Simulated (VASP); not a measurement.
OSZICAR of a VASP run on SnS2 (1T layered):

File OSZICAR:
```
       N       E                     dE             d eps       ncg     rms          rms(c)
DAV:   1     0.202987001773E+03    0.20299E+03   -0.12380E+04   587   0.172E+03
DAV:   2     0.898988901371E+01   -0.19400E+03   -0.19057E+03   650   0.394E+02
DAV:   3    -0.129657916590E+02   -0.21956E+02   -0.21220E+02   746   0.126E+02
DAV:   4    -0.137112051680E+02   -0.74541E+00   -0.74465E+00   705   0.247E+01
DAV:   5    -0.137319070738E+02   -0.20702E-01   -0.20700E-01   905   0.405E+00    0.812E+00
DAV:   6    -0.132356051341E+02    0.49630E+00   -0.12494E+00   851   0.124E+01    0.595E+00
DAV:   7    -0.132137327409E+02    0.21872E-01   -0.29534E-01   770   0.376E+00    0.195E+00
DAV:   8    -0.132132040484E+02    0.52869E-03   -0.27299E-02   759   0.177E+00    0.623E-01
DAV:   9    -0.132137227002E+02   -0.51865E-03   -0.24909E-03   774   0.428E-01    0.143E-01
DAV:  10    -0.132137261849E+02   -0.34848E-05   -0.30293E-04   840   0.151E-01    0.763E-02
DAV:  11    -0.132137882598E+02   -0.62075E-04   -0.95606E-05   671   0.644E-02    0.241E-02
DAV:  12    -0.132137872532E+02    0.10066E-05   -0.37872E-06   782   0.150E-02    0.161E-02
DAV:  13    -0.132137898107E+02   -0.25575E-05   -0.53288E-06   659   0.172E-02    0.523E-03
DAV:  14    -0.132137897659E+02    0.44869E-07   -0.23441E-07   453   0.337E-03
   1 F= -.13213790E+02 E0= -.13213790E+02  d E =-.132138E+02
       N       E                     dE             d eps       ncg     rms          rms(c)
DAV:   1    -0.132153253089E+02   -0.15355E-02   -0.47746E-02   723   0.267E+00    0.257E-01
DAV:   2    -0.132143499737E+02    0.97534E-03   -0.34197E-03   735   0.755E-01    0.112E-01
DAV:   3    -0.132140335318E+02    0.31644E-03   -0.79641E-04   742   0.383E-01    0.445E-02
DAV:   4    -0.132140109247E+02    0.22607E-04   -0.97959E-05   879   0.114E-01    0.157E-02
DAV:   5    -0.132140090051E+02    0.19195E-05   -0.11202E-05   825   0.453E-02    0.720E-03
DAV:   6    -0.132140098695E+02   -0.86439E-06   -0.25903E-06   479   0.172E-02
   2 F= -.13214010E+02 E0= -.13214010E+02  d E =-.220104E-03
       N       E                     dE             d eps       ncg     rms          rms(c)
DAV:   1    -0.132140129337E+02   -0.39286E-05   -0.72545E-05   728   0.104E-01    0.967E-03
DAV:   2    -0.132140112433E+02    0.16905E-05   -0.51892E-06   617   0.295E-02    0.424E-03
DAV:   3    -0.132140107637E+02    0.47955E-06   -0.10206E-06   306   0.148E-02
   3 F= -.13214011E+02 E0= -.13214011E+02  d E =-.220998E-03
       N       E                     dE             d eps       ncg     rms          rms(c)
DAV:   1    -0.132151882431E+02   -0.11770E-02   -0.36385E-02   653   0.199E+00    0.174E-01
DAV:   2    -0.132144820744E+02    0.70617E-03   -0.24255E-03   701   0.659E-01    0.979E-02
DAV:   3    -0.132142038050E+02    0.27827E-03   -0.63359E-04   701   0.334E-01    0.407E-02
DAV:   4    -0.132141777502E+02    0.26055E-04   -0.76741E-05   860   0.937E-02    0.177E-02
DAV:   5    -0.132141749116E+02    0.28385E-05   -0.92893E-06   811   0.292E-02    0.866E-03
DAV:   6    -0.132141737897E+02    0.11219E-05   -0.23816E-06   541   0.181E-02    0.145E-03
DAV:   7    -0.132141738577E+02   -0.67936E-07   -0.43322E-07   316   0.654E-03
   4 F= -.13214174E+02 E0= -.13214174E+02  d E =-.163094E-03
       N       E                     dE             d eps       ncg     rms          rms(c)
DAV:   1    -0.132147742369E+02   -0.60045E-03   -0.20108E-02   653   0.148E+00    0.129E-01
DAV:   2    -0.132143838388E+02    0.39040E-03   -0.13452E-03   693   0.494E-01    0.727E-02
DAV:   3    -0.132142300891E+02    0.15375E-03   -0.35266E-04   709   0.249E-01    0.304E-02
DAV:   4    -0.132142150411E+02    0.15048E-04   -0.42513E-05   859   0.694E-02    0.133E-02
DAV:   5    -0.132142132347E+02    0.18063E-05   -0.50581E-06   670   0.216E-02    0.656E-03
DAV:   6    -0.132142123403E+02    0.89445E-06   -0.12944E-06   435   0.133E-02
   5 F= -.13214212E+02 E0= -.13214212E+02  d E =-.201577E-03
       N       E                     dE             d eps       ncg     rms          rms(c)
DAV:   1    -0.132149755128E+02   -0.76228E-03   -0.37447E-02   669   0.199E+00    0.154E-01
DAV:   2    -0.132145769726E+02    0.39854E-03   -0.21779E-03   718   0.595E-01    0.788E-02
DAV:   3    -0.132144232806E+02    0.15369E-03   -0.28644E-04   687   0.236E-01    0.390E-02
DAV:   4    -0.132143937625E+02    0.29518E-04   -0.71335E-05   823   0.101E-01    0.141E-02
DAV:   5    -0.132143906845E+02    0.30780E-05   -0.67310E-06   767   0.235E-02    0.503E-03
DAV:   6    -0.132143900070E+02    0.67755E-06   -0.44156E-07   299   0.668E-03
   6 F= -.13214390E+02 E0= -.13214390E+02  d E =-.177667E-03
       N       E                     dE             d eps       ncg     rms          rms(c)
DAV:   1    -0.132200896917E+02   -0.56990E-02   -0.33704E-01   669   0.601E+00    0.468E-01
DAV:   2    -0.132165296328E+02    0.35601E-02   -0.19570E-02   733   0.176E+00    0.237E-01
DAV:   3    -0.132151555863E+02    0.13740E-02   -0.24536E-03   680   0.681E-01    0.119E-01
DAV:   4    -0.132148886781E+02    0.26691E-03   -0.67077E-04   814   0.316E-01    0.412E-02
DAV:   5    -0.132148727730E+02    0.15905E-04   -0.65102E-05   837   0.729E-02    0.140E-02
DAV:   6    -0.132148709007E+02    0.18723E-05   -0.44120E-06   662   0.190E-02    0.347E-03
DAV:   7    -0.132148708756E+02    0.25099E-07   -0.99481E-07   421   0.143E-02
   7 F= -.13214871E+02 E0= -.13214871E+02  d E =-.658535E-03
       N       E                     dE             d eps       ncg     rms          rms(c)
DAV:   1    -0.132359700664E+02   -0.21099E-01   -0.13385E+00   661   0.120E+01    0.946E-01
DAV:   2    -0.132222264616E+02    0.13744E-01   -0.78178E-02   743   0.346E+00    0.475E-01
DAV:   3    -0.132168387694E+02    0.53877E-02   -0.90210E-03   679   0.129E+00    0.246E-01
DAV:   4    -0.132156658638E+02    0.11729E-02   -0.29211E-03   814   0.664E-01    0.791E-02
DAV:   5    -0.132156156748E+02    0.50189E-04   -0.28642E-04   822   0.154E-01    0.243E-02
DAV:   6    -0.132156139184E+02    0.17564E-05   -0.17099E-05   713   0.346E-02    0.713E-03
DAV:   7    -0.132156151351E+02   -0.12167E-05   -0.40833E-06   605   0.273E-02    0.308E-03
DAV:   8    -0.132156157961E+02   -0.66094E-06   -0.10181E-06   481   0.857E-03
   8 F= -.13215616E+02 E0= -.13215616E+02  d E =-.140346E-02
```

**Question.** Which electronic solver shows in the log?

**Answer.** It is blocked Davidson (ALGO = Normal, or the opening steps of other solvers). The INCAR had ALGO = Normal.

**Question.** Can the final energy be trusted as converged?

**Answer.** The run converged. It stopped with EDIFF = 1E-6, NELM = 100, NSW = 60 and EDIFFG = -0.02 after 8 ionic steps (PBE GGA, plane waves, VASP's PBE PAW potentials (set 64)). Without a dispersion term in the relaxation, distances and binding between the weakly bound layers, chains or molecules are unreliable, and so is what depends on them.

The compound is SnS2 in the 1T layered structure. This run relaxes it. Symmetry was kept, so distortions that lower it aren't found. The start is the result of an earlier pass.
